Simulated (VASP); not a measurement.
Data:

```
Al32O47
1.0
    9.17585    -4.80660     0.00041
    9.17585     4.80660     0.00041
    6.65764     0.00000     7.93570
Al O
32 47
Cartesian
 10.60813  -0.01310   3.35494
  4.40164   0.00000   1.39683
  1.85069   0.00000   0.58730
  8.10303   0.00000   2.57144
 13.98280   0.00000   7.34881
  7.73046   0.00000   5.36468
  5.17951   0.00000   4.55515
 11.40103  -0.03571   6.55814
 15.24190   2.40330   3.38117
  8.98957   2.40330   1.39704
  6.43861   2.40330   0.58751
 12.69095   2.40330   2.57164
 18.57072   2.40330   7.34902
 12.28035   2.41130   5.36935
  9.76568   2.41397   4.55926
 16.01977   2.40330   6.53949
 15.24190  -2.40330   3.38117
  8.98957  -2.40330   1.39704
  6.43861  -2.40330   0.58751
 12.69095  -2.40330   2.57164
 18.57072  -2.40330   7.34902
 12.31839  -2.40330   5.36489
  9.76744  -2.40330   4.55536
 16.01977  -2.40330   6.53949
 19.82983   0.00000   3.38138
 13.57749   0.00000   1.39724
 11.02654   0.00000   0.58772
 17.27887   0.00000   2.57185
 23.15865   0.00000   7.34923
 16.90631   0.00000   5.36509
 14.35536   0.00000   4.55557
 20.60769   0.00000   6.53970
  4.79058  -0.93248   2.97599
  5.17586   1.66789   1.76189
  7.71409   0.93248   0.99227
  6.84027   0.73541   3.74582
  7.32881  -1.66789   2.20637
  5.66439  -0.73541   0.22245
  8.11940  -0.93248   6.94384
  8.46634   1.62177   5.69519
 10.16232   0.72301   7.66925
 10.67024  -1.66912   6.16531
  8.98832  -0.73009   4.23420
  9.42504   1.42162   2.95430
  9.76379   4.07119   1.76210
 12.30201   3.33578   0.99248
 11.40626   3.18436   3.74348
 11.89249   0.71613   2.15824
 10.25232   1.66789   0.22265
 12.68952   1.50395   6.93112
 13.09261   4.07119   5.72995
 15.63084   3.33578   4.96033
 14.75702   3.13871   7.71388
 15.24555   0.73541   6.17443
 13.56824   1.68105   4.20544
  9.37850  -3.33578   2.97620
  9.76379  -0.73541   1.76210
 12.30201  -1.47082   0.99248
 11.38650  -1.70438   3.69601
 11.91673  -4.07119   2.20658
 10.25232  -3.13871   0.22265
 12.70732  -3.33578   6.94405
 13.08353  -0.69245   5.69395
 15.63084  -1.47082   4.96033
 14.75702  -1.66789   7.71388
 15.24555  -4.07119   6.17443
 13.58114  -3.13871   4.19050
 13.96643  -0.93248   2.97641
 14.35171   1.66789   1.76231
 16.88994   0.93248   0.99269
 16.01612   0.73541   3.74623
 16.50465  -1.66789   2.20679
 14.84024  -0.73541   0.22286
 17.29525  -0.93248   6.94426
 17.68053   1.66789   5.73016
 20.21876   0.93248   4.96054
 19.34494   0.73541   7.71408
 19.83347  -1.66789   6.17464
 18.16906  -0.73541   4.19071
```
Cell charge -2.

These are PBE GGA, VASP's PBE PAW potentials (set 64) (plane waves; VASP) values and carry that method's errors. Numerical set-up: PREC = Normal, LREAL = Auto, ISYM = 0, NELECT = 380.0, EDIFF = 1E-5, 400 eV cut-off, 1×1×1 Γ-centred mesh, Gaussian smearing of 0.050 eV, potentials Al O.

The cell is charged, with a uniform compensating background. The supercell is sampled at Γ alone, which is coarse: total energies, pressure and levels can be off, energies of defects by several tenths of an eV.

Q: The ions are relaxed. What does this cell relax into?

A: 
```
Al32O47
1.0
    9.17585    -4.80660     0.00041
    9.17585     4.80660     0.00041
    6.65764     0.00000     7.93570
Al O
32 47
Direct
  0.41844   0.42753   0.43794
  0.17866   0.17719   0.17284
  0.07435   0.07356   0.07299
  0.32509   0.32412   0.32322
  0.42570   0.42467   0.92605
  0.17635   0.17543   0.67572
  0.07400   0.07407   0.57267
  0.32229   0.33163   0.81098
  0.42615   0.92653   0.42546
  0.17612   0.67615   0.17596
  0.07364   0.57373   0.07351
  0.32442   0.82366   0.32310
  0.42634   0.92612   0.92567
  0.17518   0.67770   0.67622
  0.07230   0.57456   0.57324
  0.32413   0.82315   0.82367
  0.92681   0.42572   0.42577
  0.67573   0.17675   0.17597
  0.57323   0.07405   0.07333
  0.82383   0.32363   0.32357
  0.92624   0.42546   0.92632
  0.67605   0.17613   0.67608
  0.57396   0.07373   0.57320
  0.82352   0.32366   0.82399
  0.92621   0.92589   0.42546
  0.67641   0.67563   0.17630
  0.57288   0.57130   0.07643
  0.82310   0.82370   0.32358
  0.92622   0.92679   0.92601
  0.67567   0.67584   0.67676
  0.57433   0.57365   0.57355
  0.82402   0.82388   0.82387
  0.22181   0.02699   0.37464
  0.02861   0.37490   0.22060
  0.27705   0.47278   0.12472
  0.12590   0.27807   0.47092
  0.47139   0.12488   0.27858
  0.37581   0.22289   0.02634
  0.22205   0.02807   0.87439
  0.03125   0.37501   0.72047
  0.12614   0.27934   0.96899
  0.47167   0.12553   0.77684
  0.37415   0.22167   0.52980
  0.22137   0.52743   0.37635
  0.02880   0.87441   0.22223
  0.27856   0.97190   0.12429
  0.12673   0.77451   0.47299
  0.47076   0.62375   0.28026
  0.37500   0.72132   0.02885
  0.22218   0.52876   0.87308
  0.02810   0.87522   0.72123
  0.27884   0.97103   0.62432
  0.12500   0.77806   0.97126
  0.47173   0.62411   0.77844
  0.37471   0.71898   0.52890
  0.72185   0.02828   0.37478
  0.52717   0.37403   0.22306
  0.77817   0.47124   0.12503
  0.62435   0.27837   0.47229
  0.97241   0.12472   0.27731
  0.87555   0.22184   0.02727
  0.72160   0.02820   0.87445
  0.52797   0.37583   0.71966
  0.77894   0.47087   0.62517
  0.62509   0.27822   0.97089
  0.97195   0.12566   0.77746
  0.87493   0.22154   0.52774
  0.72205   0.52800   0.37480
  0.52797   0.87444   0.22212
  0.77800   0.97180   0.12481
  0.62419   0.77789   0.47198
  0.97183   0.62489   0.27820
  0.87542   0.72128   0.02722
  0.72292   0.52794   0.87477
  0.52849   0.87484   0.72170
  0.77906   0.97083   0.62465
  0.62526   0.77765   0.97194
  0.97525   0.62335   0.77636
  0.87463   0.72172   0.52823
```
Cell charge -2.

Q: How much energy does the relaxation gain?

A: The energy (σ→0) changes by -5.5 meV/atom, in 12 ionic steps.

The cell is a supercell with a defect, built from Al2O3 (corundum): vac_O, charge -2. The run is not spin-polarised, so no state with unpaired spins was tried.
